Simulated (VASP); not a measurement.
```xyz
3
Lattice="2.1651 -3.7501 0.0000 2.1651 3.7501 0.0000 0.0000 0.0000 7.4082" Properties=species:S:1:pos:R:3 pbc="T T T"
Cd     2.1651    -3.7501     0.0000
I      2.1651     1.2501     1.7179
I      2.1651    -1.2501     5.6902
```

Computed with PBE GGA, VASP's PBE PAW potentials (set 64) (plane waves; VASP). Numerical set-up: 480 eV cut-off, 6×6×4 Γ-centred mesh, Gaussian smearing of 0.050 eV, potentials Cd I.

Without a dispersion term in the relaxation, distances and binding between the weakly bound layers, chains or molecules are unreliable, and so is what depends on them. Unless said otherwise, spin-orbit coupling is left out, though it shifts the bands of the heavy elements here.

Each row applies one change to this cell, which was relaxed at other settings and keeps the small stress of the first row; at a fixed cut-off the stress holds a Pulay part, so it need not integrate to ΔE exactly. Stress is in GPa, positive when the cell is compressed; gaps are those on the k-mesh, and 0.00 means metallic.

```
change                                                   ΔE (meV/atom)    σxx    σyy    σzz  largest shear component, with its sign (GPa)  gap (eV)
-------------------------------------------------------  -------------  -----  -----  -----  --------------------------------------------  --------
none                                                               0.0   0.12   0.12   0.19                                          0.00      2.41
isotropic strain of -3.0 %                                        35.0   3.37   3.37   3.14                                          0.00      2.50
shear strain γ_yz = +1.0 % with the ions relaxed                   0.0   0.10   0.09   0.14                                         -0.02      2.39
biaxial strain of +0.5 % in the yz plane                          -0.1  -0.08  -0.18  -0.09                                         -0.01      2.37
shear strain γ_xz = -1.0 % with the ions relaxed                   0.0   0.10   0.10   0.14                                          0.02      2.39
shear strain γ_xz = +0.5 %                                         0.0   0.12   0.12   0.19                                         -0.04      2.40
uniaxial strain of -3.0 % along z with the ions relaxed            2.1   0.20   0.20   0.39                                          0.00      2.40
```

Failed runs are left out, and for metals the shear rows, which the mesh's noise covers.

The compound is CdI2 in the 1T layered structure.
